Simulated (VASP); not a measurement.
# BaIn2As2 (P2/m) in VASP: settings compared

One crystal, BaIn2As2, is run at these levels: PBE, LDA; tasks: relaxation of cell and atoms.

Program: VASP 6.6.1. These are calculated values, not measurements. Logs are shortened: lines on timing, memory, paths and dates and some standing lists are left out, and cuts for length are marked.

### 1 The crystal as given

The structure is monoclinic, space group P2/m (No. 10). Conventional cell: a = 10.394 Å, b = 4.460 Å, c = 13.486 Å, α = 90.00°, β = 95.47°, γ = 90.00°. Ba (site symmetry m) has 6 As at 3.36 to 3.41 Å as nearest neighbours. Ba (site symmetry 2/m) has 6 As at 3.23 to 3.34 Å as nearest neighbours. Ba (site symmetry 2/m) is surrounded by 6 As at 3.26 to 3.27 Å. In (site symmetry m) is surrounded by 3 As at 2.74 to 2.81 Å and 1 In at 2.75 Å. In (site symmetry m) is surrounded by 1 In at 2.75 Å and 3 As at 2.77 to 2.78 Å. In (site symmetry m) is surrounded by 3 As at 2.80 to 2.81 Å and 1 In at 2.88 Å. In (site symmetry m) is surrounded by 3 As at 2.74 to 2.79 Å and 1 In at 2.84 Å. Around As (site symmetry m) lie 3 In at 2.74 to 2.79 Å.

The cell comes from a database or a generator and needn't be the stable form of this composition.

### 2 Relaxation of cell and atoms, PBE

INCAR reads:

```
SYSTEM = BaIn2As2
ALGO = Normal
EDIFF = 1E-7
EDIFFG = -0.005
ENCUT = 300
GGA = PE
IBRION = 2
ISIF = 3
ISMEAR = 0
LASPH = .True.
LCHARG = .False.
LREAL = .False.
LWAVE = .False.
NELM = 80
NSW = 90
PREC = Accurate
SIGMA = 0.03
```

KPOINTS reads:

```
k-points
0
Gamma
  2 3 1
  0 0 0
```

POSCAR reads:

```
BaIn2As2                                
1.0
   10.3941347883      0.0000000000      0.0088689915
    0.0000000000      4.4601890435      0.0000000000
   -1.2968474524      0.0000000000     13.4239872233
  Ba              In              As            
     4     8     8
Direct
     0.1976600737435424    0.5000000000000000    0.7806338462546645
     0.8023399262564574    0.5000000000000000    0.2193661537453354
     0.5000000000000000    0.0000000000000000    1.0000000000000000
     0.0000000000000000    0.0000000000000000    0.5000000000000000
     0.1932107847430091    0.5000000000000000    0.3293805476221490
     0.8067892152569911    0.5000000000000000    0.6706194523778511
     0.4038866724946684    0.5000000000000000    0.2199568095714802
     0.5961133275053316    0.5000000000000000    0.7800431904285198
     0.1145706652956613    0.0000000000000000    0.0687944682724377
     0.8854293347043386    0.0000000000000000    0.9312055317275622
     0.3924838985637010    0.0000000000000000    0.5573487317335242
     0.6075161014362987    0.0000000000000000    0.4426512682664757
     0.2307182697908195    0.5000000000000000    0.5335349866674987
     0.7692817302091803    0.5000000000000000    0.4664650133325015
     0.2685738875608159    0.5000000000000000    0.0331373010246584
     0.7314261124391839    0.5000000000000000    0.9668626989753417
     0.0434448584379372    0.0000000000000000    0.2636886303455499
     0.9565551415620629    0.0000000000000000    0.7363113696544503
     0.5641561765288099    0.0000000000000000    0.2388863247496138
     0.4358438234711901    0.0000000000000000    0.7611136752503865
```

Potentials or basis: VASP PAW PBE potentials, release 64 (Ba_sv, In, As).

The run is started by

```
cat potpaw_PBE.64/Ba_sv/POTCAR potpaw_PBE.64/In/POTCAR potpaw_PBE.64/As/POTCAR > POTCAR
mpirun -np 8 vasp_std > vasp.out
```

OUTCAR:

```text
SYSTEM = BaIn2As2
   EDIFF = 1E-7
   EDIFFG = -0.005
   ENCUT = 300
   GGA = PE
   IBRION = 2
   ISIF = 3
   ISMEAR = 0
   LASPH = .True.
   LREAL = .False.
   NELM = 80
   NSW = 90
   PREC = Accurate

 ion  position               nearest neighbor table
   1  0.198  0.500  0.781-  20 3.36  20 3.36  18 3.37  18 3.37  13 3.38  15 3.41   8 4.14   6 4.19
                             3 4.67   3 4.67   4 4.69   4 4.69
   2  0.802  0.500  0.219-  19 3.36  19 3.36  17 3.37  17 3.37  14 3.38  16 3.41   7 4.14   5 4.19
                             3 4.67   3 4.67   4 4.69   4 4.69
   3  0.500  0.000  0.000-  19 3.23  20 3.23  15 3.34  16 3.34  15 3.34  16 3.34   7 3.92   8 3.92
                             7 3.92   8 3.92   9 4.20  10 4.20   1 4.67   2 4.67   1 4.67   2 4.67
   4  0.000  0.000  0.500-  17 3.26  18 3.26  13 3.27  14 3.27  13 3.27  14 3.27   5 3.90   6 3.90
                             5 3.90   6 3.90  11 4.08  12 4.08   1 4.69   2 4.69   1 4.69   2 4.69
   5  0.193  0.500  0.329-  13 2.74   7 2.75  17 2.81  17 2.81   4 3.90   4 3.90   2 4.19
   6  0.807  0.500  0.671-  14 2.74   8 2.75  18 2.81  18 2.81   4 3.90   4 3.90   1 4.19
   7  0.404  0.500  0.220-   5 2.75  15 2.77  19 2.78  19 2.78   3 3.92   3 3.92   2 4.14
   8  0.596  0.500  0.780-   6 2.75  16 2.77  20 2.78  20 2.78   3 3.92   3 3.92   1 4.14
   9  0.115  0.000  0.069-  17 2.80  15 2.81  15 2.81  10 2.88   3 4.20
  10  0.885  0.000  0.931-  18 2.80  16 2.81  16 2.81   9 2.88   3 4.20
  11  0.392  0.000  0.557-  20 2.74  13 2.79  13 2.79  12 2.84   4 4.08
  12  0.608  0.000  0.443-  19 2.74  14 2.79  14 2.79  11 2.84   4 4.08
  13  0.231  0.500  0.534-   5 2.74  11 2.79  11 2.79   4 3.27   4 3.27   1 3.38
  14  0.769  0.500  0.466-   6 2.74  12 2.79  12 2.79   4 3.27   4 3.27   2 3.38
  15  0.269  0.500  0.033-   7 2.77   9 2.81   9 2.81   3 3.34   3 3.34   1 3.41
  16  0.731  0.500  0.967-   8 2.77  10 2.81  10 2.81   3 3.34   3 3.34   2 3.41
  17  0.043  0.000  0.264-   9 2.80   5 2.81   5 2.81   4 3.26   2 3.37   2 3.37
  18  0.957  0.000  0.736-  10 2.80   6 2.81   6 2.81   4 3.26   1 3.37   1 3.37
  19  0.564  0.000  0.239-  12 2.74   7 2.78   7 2.78   3 3.23   2 3.36   2 3.36
  20  0.436  0.000  0.761-  11 2.74   8 2.78   8 2.78   3 3.23   1 3.36   1 3.36

  LATTYP: Found a simple monoclinic cell.
 ALAT       =    10.3941385721
 B/A-ratio  =     0.4291061748
 C/A-ratio  =     1.2975085663
 COS(beta)  =    -0.0953096989

  Lattice vectors:

 A1 = (  10.3941347883,   0.0000000000,   0.0088689915)
 A2 = (   0.0000000000,   4.4601890435,   0.0000000000)
 A3 = (  -1.2968474524,   0.0000000000,  13.4239872233)

Analysis of symmetry for initial positions (statically):
=====================================================================
 Subroutine PRICEL returns:
 Original cell was already a primitive cell.

 Routine SETGRP: Setting up the symmetry group for a
 simple monoclinic supercell.

 Subroutine GETGRP returns: Found  4 space group operations
 (whereof  4 operations were pure point group operations)
 out of a pool of  4 trial point group operations.

[... 129 lines left out ...]
   EDIFF  = 0.1E-06   stopping-criterion for ELM
   LREAL  =      F    real-space projection
   EDIFFG = -.5E-02   stopping-criterion for IOM
   NSW    =     90    number of steps for IOM
   IBRION =      2    ionic relax: 0-MD 1-quasi-New 2-CG
   NFREE  =      1    steps in history (QN), initial steepest desc. (CG)
   ISIF   =      3    stress and relaxation
   ISYM   =      2    0-nonsym 1-usesym 2-fastsym
   POTIM  = 0.5000    time-step for ionic-motion
   TEBEG  =    0.0;   TEEND  =   0.0 temperature during run
   PSTRESS=    0.0 pullay stress
   NELECT =     104.0000    total number of electrons
   NUPDOWN=      -1.0000    fix difference up-down
   EMIN   =  10.00;   EMAX   =-10.00  energy-range for DOS
   EFERMI =   0.00;   METHOD = LEGACY
   ISMEAR =     0;   SIGMA  =   0.03  broadening in eV -4-tet -1-fermi 0-gaus
   EFERMI_NEDOS =   21; number of points for ismear=-14 and -15
   IALGO  =     38    algorithm
   IMIX   =      4    mixing-type and parameters
     AMIX     =   0.40;   BMIX     =  1.00
     AMIX_MAG =   1.60;   BMIX_MAG =  1.00
  volume/ion in A,a.u.               =      31.12       210.00
  Fermi-wavevector in a.u.,A,eV,Ry     =   0.901709  1.703983 11.062608  0.813079
  Thomas-Fermi vector in A             =   2.024823
   LORBIT       =      0    0 simple, 1 ext, 2 COOP (PROOUT), +10 PAW based schemes
   GGA     = PE    functional components
   LHFCALC =     F    Hartree Fock is set to
   AEXX    =    0.0000 exact exchange contribution
   IVDW    =     0    specifies the selected vdW correction
   LEPSILON=     F    determine dielectric tensor
   LRPA    =     F    only Hartree local field effects (RPA)
 conjugate gradient relaxation of ions
 non-spin polarized calculation
 Gauss-broadening in eV      SIGMA  =   0.03
  energy-cutoff  :      300.00
  volume of cell :      622.38
 maximum number of plane-waves:      7354
 NGX is ok and might be reduce to    60
   NGX = 29   NGY = 13   NGZ = 39

--------------------------------------- Ionic step        1  -------------------------------------------

 number of electron     103.9999983 magnetization

 Free energy of the ion-electron system (eV)
  ---------------------------------------------------
  ext. energy  EPLUGINS =         0.00000000
  ---------------------------------------------------
  free energy    TOTEN  =       -77.91532173 eV

  energy without entropy =      -77.91532173  energy(sigma->0) =      -77.91532173

------------------------ aborting loop because EDIFF is reached ----------------------------------------

  FORCE on cell =-STRESS in cart. coord.  units (eV):
  Direction    XX          YY          ZZ          XY          YZ          ZX
  --------------------------------------------------------------------------------------
  -------------------------------------------------------------------------------------
  Total       -0.0333038     -0.0104486     -0.0551918      0.0000000      0.0000000      0.0188932
  in kB       -0.0857324     -0.0268973     -0.1420777      0.0000000      0.0000000      0.0486360
  external PRESSURE =      -0.0849025 kB  Pullay stress =       0.0000000 kB
[... 257 lines left out ...]
--------------------------------------- Ionic step        6  -------------------------------------------

 number of electron     103.9999983 magnetization

 Free energy of the ion-electron system (eV)
  ---------------------------------------------------
  ext. energy  EPLUGINS =         0.00000000
  ---------------------------------------------------
  free energy    TOTEN  =       -77.91537949 eV

  energy without entropy =      -77.91537949  energy(sigma->0) =      -77.91537949

 E-fermi :   3.3826     XC(G=0):  -8.8126

 val. band max:        3.2115569367   @ k =   0.5000   0.0000   0.0000
 cond. band min:       3.6652034148   @ k =   0.5000   0.0000   0.0000
 fundamental gap:      0.4536464781
 Fermi energy:         3.3825576649

 k-point     1 :       0.0000    0.0000    0.0000
  band No.  band energies     occupation
      1     -24.8812      2.00000
      2     -24.8809      2.00000
      3     -24.5911      2.00000
      4     -24.4705      2.00000
      5     -10.3547      2.00000
      6     -10.2820      2.00000
[... 304 lines left out ...]
  FREE ENERGIE OF THE ION-ELECTRON SYSTEM (eV)
  ---------------------------------------------------
  free  energy   TOTEN  =       -77.9153794905 eV

  energy  without entropy=      -77.9153794905  energy(sigma->0) =      -77.91537949

 reached required accuracy - stopping structural energy minimisation
```

CONTCAR:

```text
BaIn2As2
   1.00000000000000
    10.3930469362926452    0.0000000000000000    0.0099465771712518
     0.0000000000000000    4.4602850631857409    0.0000000000000000
    -1.2953185178750262    0.0000000000000000   13.4221455273052381
  Ba              In              As
     4     8     8
Direct
     0.1976866573289131    0.5000000000000000    0.7806390086939738
     0.8023133426710871    0.5000000000000000    0.2193609913060263
     0.5000000000000000    0.0000000000000000    0.0000000000000000
     1.0000000000000000    0.0000000000000000    0.5000000000000000
     0.1931127812875505    0.5000000000000000    0.3293332475549040
     0.8068872187124495    0.5000000000000000    0.6706667524450959
[... 12 lines left out ...]
     0.5641283417579678    0.0000000000000000    0.2389508090204559
     0.4358716582420323    0.0000000000000000    0.7610491909795440

  0.00000000E+00  0.00000000E+00  0.00000000E+00
  0.00000000E+00  0.00000000E+00  0.00000000E+00
  0.00000000E+00  0.00000000E+00  0.00000000E+00
  0.00000000E+00  0.00000000E+00  0.00000000E+00
  0.00000000E+00  0.00000000E+00  0.00000000E+00
  0.00000000E+00  0.00000000E+00  0.00000000E+00
[... 12 lines left out ...]
  0.00000000E+00  0.00000000E+00  0.00000000E+00
  0.00000000E+00  0.00000000E+00  0.00000000E+00
```

It took 97 s on 8 MPI ranks of Intel Xeon Platinum 8259CL at 2.50GHz (Skylake/Cascade Lake), shared host; peak memory 0.18 GiB.

What came out:

- Free energy: -77.9154 eV
- Relaxed volume: 31.11 Å³/atom
- Relaxed cell: a = 10.393 Å, b = 4.460 Å, c = 13.485 Å, α = 90.00°, β = 95.46°, γ = 90.00°
- Space group after relaxing (to 0.05 Å): P2/m (No. 10)
- Energy gained by relaxing: 0.0 meV/atom
- Ionic steps: 6
- Pressure after relaxing: 0.0 GPa
- Largest force after relaxing: 0.004 eV/Å
- Band gap on the k mesh: 0.45 eV, direct

Forces on the atoms (eV/Å):
```
Ba   0.002  0.000  0.000
Ba  -0.002  0.000  0.000
Ba   0.000  0.000  0.000
Ba   0.000  0.000  0.000
In  -0.002  0.000 -0.004
In   0.002  0.000  0.004
In  -0.002  0.000  0.001
In   0.002  0.000 -0.001
In  -0.001  0.000 -0.001
In   0.001  0.000  0.001
In  -0.004  0.000 -0.001
In   0.004  0.000  0.001
As   0.001  0.000 -0.002
As  -0.001  0.000  0.002
As  -0.001  0.000  0.000
As   0.001  0.000  0.000
As  -0.003  0.000 -0.002
As   0.003  0.000  0.002
As  -0.002  0.000  0.002
As   0.002  0.000 -0.002
```

Final structure:
```
Ba In As
1.0
    10.39305    0.00000    0.00995
     0.00000    4.46029    0.00000
    -1.29532    0.00000   13.42215
Ba In As
4 8 8
Cartesian
  1.0434 2.2301 10.4798
  8.0543 2.2301 2.9523
  5.1965 0.0000 0.0050
  9.7454 0.0000 6.7210
  1.5804 2.2301 4.4223
  7.5173 2.2301 9.0098
  3.9127 2.2301 2.9558
  5.1850 2.2301 10.4763
  1.1011 0.0000 0.9247
  7.9966 0.0000 12.5074
  3.3580 0.0000 7.4840
  5.7398 0.0000 5.9481
  1.7065 2.2301 7.1630
  7.3912 2.2301 6.2691
  2.7480 2.2301 0.4479
  6.3497 2.2301 12.9842
  0.1101 0.0000 3.5386
  8.9876 0.0000 9.8935
  5.5535 0.0000 3.2128
  3.5442 0.0000 10.2192
```

Caveat: the k mesh is coarse (spacing up to 0.47 Å⁻¹), so the values aren't converged; spin-orbit coupling is left out, which moves the levels of the heavy elements; an odd mesh through Γ misses points on the zone boundary, where band edges often lie.

### 3 Relaxation of cell and atoms, LDA

This run uses another cell than the first one, of 29.31 Å³/atom, 0.942 times its volume.

INCAR reads:

```
PREC     = Accurate       # precision mode
ENCUT    = 600            # plane-wave cutoff, eV
EDIFF    = 1E-6           # SCF threshold, eV
ISMEAR   = 0              # smearing method
SIGMA    = 0.03           # smearing width, eV
LREAL    = F              # projectors in reciprocal space
LASPH    = T              # aspherical terms in the spheres
NELM     = 80             # most SCF steps
ALGO     = Normal         # electronic algorithm
ISIF     = 3              # what is computed and relaxed
LWAVE    = F              # write WAVECAR
LCHARG   = F              # write CHGCAR
GGA      = CA             # functional
IBRION   = 2              # ionic algorithm
NSW      = 90             # ionic steps
EDIFFG   = -0.01          # ionic threshold
```

KPOINTS reads:

```
regular mesh
0
Gamma
  4 6 2
```

POSCAR reads:

```
BaIn2As2
1.0
   10.2746000000      0.0000000000      0.0000000000
    0.0000000000      4.3005000000      0.0000000000
   -1.2937670400      0.0000000000     13.2687750700
Ba In As
4 8 8
Direct
    0.1856900000      0.5000000000      0.7856800000
    0.8143100000      0.5000000000      0.2143200000
    0.5000000000      0.0000000000      0.0000000000
    0.0000000000      0.0000000000      0.5000000000
    0.2022300000      0.5000000000      0.3326300000
    0.7977700000      0.5000000000      0.6673700000
    0.4123000000      0.5000000000      0.2231200000
    0.5877000000      0.5000000000      0.7768800000
    0.1154900000      0.0000000000      0.0687500000
    0.8845100000      0.0000000000      0.9312500000
    0.3937200000      0.0000000000      0.5581000000
    0.6062800000      0.0000000000      0.4419000000
    0.2336000000      0.5000000000      0.5343200000
    0.7664000000      0.5000000000      0.4656800000
    0.2697000000      0.5000000000      0.0373000000
    0.7303000000      0.5000000000      0.9627000000
    0.0560900000      0.0000000000      0.2635600000
    0.9439100000      0.0000000000      0.7364400000
    0.5720900000      0.0000000000      0.2392300000
    0.4279100000      0.0000000000      0.7607700000
```

Potentials or basis: VASP PAW LDA potentials, release 64 (Ba_sv, In_d, As).

The run is started by

```
cat potpaw_LDA.64/Ba_sv/POTCAR potpaw_LDA.64/In_d/POTCAR potpaw_LDA.64/As/POTCAR > POTCAR
mpirun -np 8 vasp_std > vasp.out
```

Wall time 58 min (8 MPI ranks of Intel Xeon 6975P-C (Granite Rapids), shared host); peak memory 0.51 GiB.

It converged, with:

| Property | Result |
| --- | --- |
| Free energy | -90.4216 eV |
| Relaxed volume | 28.47 Å³/atom |
| Relaxed cell | a = 10.132 Å, b = 4.277 Å, c = 13.196 Å, α = 90.00°, β = 95.23°, γ = 90.00° |
| Space group after relaxing (to 0.05 Å) | P2/m (No. 10) |
| Energy gained by relaxing | 4.0 meV/atom |
| Ionic steps | 13 |
| Pressure after relaxing | 0.0 GPa |
| Largest force after relaxing | 0.007 eV/Å |
| Band gap on the k mesh | 0.01 eV, direct |

Forces in eV/Å, atoms in the order of the input:
```
Ba  -0.004  0.000  0.004
Ba   0.004  0.000 -0.004
Ba   0.000  0.000  0.000
Ba   0.000  0.000  0.000
In   0.004  0.000  0.000
In  -0.004  0.000  0.000
In  -0.002  0.000 -0.001
In   0.002  0.000  0.001
In   0.002  0.000 -0.001
In  -0.002  0.000  0.001
In  -0.001  0.000  0.003
In   0.001  0.000 -0.003
As   0.006  0.000  0.004
As  -0.006  0.000 -0.004
As  -0.003  0.000  0.001
As   0.003  0.000 -0.001
As   0.004  0.000 -0.003
As  -0.004  0.000  0.003
As   0.003  0.000  0.003
As  -0.003  0.000 -0.003
```

The path:
| step | energy change (eV) | largest force (eV/Å) | pressure (GPa) | volume (Å³) |
| --- | --- | --- | --- | --- |
| 1 | 0.0000 | 0.1034 | -1.40 | 586.29 |
| 2 | -0.0650 | 0.1077 | 0.51 | 564.82 |
| 3 | -0.0734 | 0.0732 | 0.00 | 570.14 |
| 4 | -0.0734 | 0.0749 | 0.03 | 569.82 |
| 5 | -0.0761 | 0.0521 | 0.03 | 569.62 |
| 6 | -0.0780 | 0.0938 | 0.03 | 569.28 |
| 7 | -0.0792 | 0.0335 | -0.01 | 569.70 |
| 8 | -0.0793 | 0.0178 | -0.03 | 569.86 |
| 9 | -0.0795 | 0.0169 | 0.02 | 569.35 |
| 10 | -0.0795 | 0.0174 | 0.02 | 569.24 |
| 11 | -0.0796 | 0.0106 | 0.00 | 569.41 |
| 12 | -0.0796 | 0.0103 | -0.01 | 569.49 |
| 13 | -0.0796 | 0.0069 | 0.00 | 569.44 |

Final structure:
```cif
data_structure
_symmetry_space_group_name_H-M 'P 1'
_symmetry_Int_Tables_number 1
_cell_length_a 10.1319
_cell_length_b 4.2769
_cell_length_c 13.1957
_cell_angle_alpha 90.000
_cell_angle_beta 95.233
_cell_angle_gamma 90.000
_cell_volume 569.44
loop_
_atom_site_label
_atom_site_type_symbol
_atom_site_fract_x
_atom_site_fract_y
_atom_site_fract_z
_atom_site_occupancy
Ba1 Ba 0.18537 0.50000 0.78593 1
Ba2 Ba 0.81463 0.50000 0.21407 1
Ba3 Ba 0.50000 0.00000 0.00000 1
Ba4 Ba 0.00000 0.00000 0.50000 1
In1 In 0.20100 0.50000 0.33294 1
In2 In 0.79900 0.50000 0.66706 1
In3 In 0.41262 0.50000 0.22179 1
In4 In 0.58738 0.50000 0.77821 1
In5 In 0.11565 0.00000 0.06832 1
In6 In 0.88435 0.00000 0.93168 1
In7 In 0.39322 0.00000 0.55822 1
In8 In 0.60678 0.00000 0.44178 1
As1 As 0.23306 0.50000 0.53526 1
As2 As 0.76694 0.50000 0.46474 1
As3 As 0.27024 0.50000 0.03645 1
As4 As 0.72976 0.50000 0.96355 1
As5 As 0.05531 0.00000 0.26386 1
As6 As 0.94469 0.00000 0.73614 1
As7 As 0.57315 0.00000 0.23889 1
As8 As 0.42685 0.00000 0.76111 1
```

Levels at points of the mesh, in eV from the valence-band top:
| k point | band 90 | band 91 | band 92 | band 93 | band 94 | band 95 |
| --- | --- | --- | --- | --- | --- | --- |
| (0.00, 0.00, 0.00) | -1.25 | -0.99 | -0.94 | 0.49 | 0.90 | 1.00 |
| (0.50, 0.00, 0.00) | -0.51 | -0.32 | -0.17 | 0.39 | 0.50 | 0.73 |
| (0.00, 0.50, 0.00) | -1.86 | -1.62 | -1.13 | 0.64 | 0.70 | 1.35 |
| (0.50, 0.50, 0.00) | -1.37 | -1.35 | -1.34 | 0.70 | 0.96 | 1.00 |
| (0.00, 0.00, 0.50) | -1.10 | -0.71 | -0.70 | 0.58 | 0.60 | 0.99 |
| (0.50, 0.00, 0.50) | -0.53 | -0.45 | 0.00 | 0.01 | 0.32 | 0.64 |
| (0.00, 0.50, 0.50) | -1.26 | -1.24 | -1.13 | 0.56 | 1.15 | 1.30 |
| (0.50, 0.50, 0.50) | -1.33 | -1.19 | -0.84 | 0.58 | 0.65 | 1.01 |

Caveat: spin-orbit coupling is left out, which moves the levels of the heavy elements.

(Continued in part 2 of 2.)
